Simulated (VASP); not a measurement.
VASP runs on W (bcc) share one base input (PBEsol GGA, plane waves, VASP's PBE PAW potentials (set 64)) and change the settings named in each case.

### POSCAR
```
W
1
   -1.5800000000     1.5800000000     1.5800000000
    1.5800000000    -1.5800000000     1.5800000000
    1.5800000000     1.5800000000    -1.5800000000
W
1
Direct
  0.0000000000   0.0000000000   0.0000000000
```

**KPOINTS**
```
kpoints
0
Gamma
 14 14 14
```

**INCAR**
```
! general
SYSTEM  = W
PREC    = Accurate
ENCUT   = 550
LREAL   = F
LASPH   = T

! electronic loop
EDIFF   = 1E-7
NELM    = 100
ALGO    = Normal
LMAXMIX = 6

! smearing
ISMEAR  = 1
SIGMA   = 0.1

! functional
GGA     = PS

! ions
ISIF    = 2

! output
LWAVE   = F
LCHARG  = F
```

POTCAR, in this order: W_sv (PBE.64 set). Program: vasp_std.

```json
[
 {"change": "base run", "E (eV/atom)": "-13.7955", "P (GPa)": "-0.58", "electronic steps": "12"},
 {"change": "NBANDS = 8, NEDOS = 601", "E (eV/atom)": "-13.7943", "P (GPa)": "-0.47", "electronic steps": "14"},
 {"change": "NBANDS = 9, NEDOS = 601", "E (eV/atom)": "-13.7955", "P (GPa)": "-0.58", "electronic steps": "12"},
 {"change": "NBANDS = 11, NEDOS = 601", "E (eV/atom)": "-13.7955", "P (GPa)": "-0.58", "electronic steps": "12"},
 {"change": "NBANDS = 15, NEDOS = 601", "E (eV/atom)": "-13.7955", "P (GPa)": "-0.59", "electronic steps": "12"},
 {"change": "NBANDS = 23, NEDOS = 601", "E (eV/atom)": "-13.7955", "P (GPa)": "-0.58", "electronic steps": "13"},
 {"change": "NBANDS = 39, NEDOS = 601", "E (eV/atom)": "-13.7955", "P (GPa)": "-0.58", "electronic steps": "13"},
 {"change": "NBANDS = 71, NEDOS = 601", "E (eV/atom)": "-13.7955", "P (GPa)": "-0.58", "electronic steps": "13"},
 {"change": "NBANDS = 135, NEDOS = 601", "E (eV/atom)": "-13.7955", "P (GPa)": "-0.58", "electronic steps": "13"}
]
```

The compound is W in the bcc structure. The cell was not relaxed at this level.
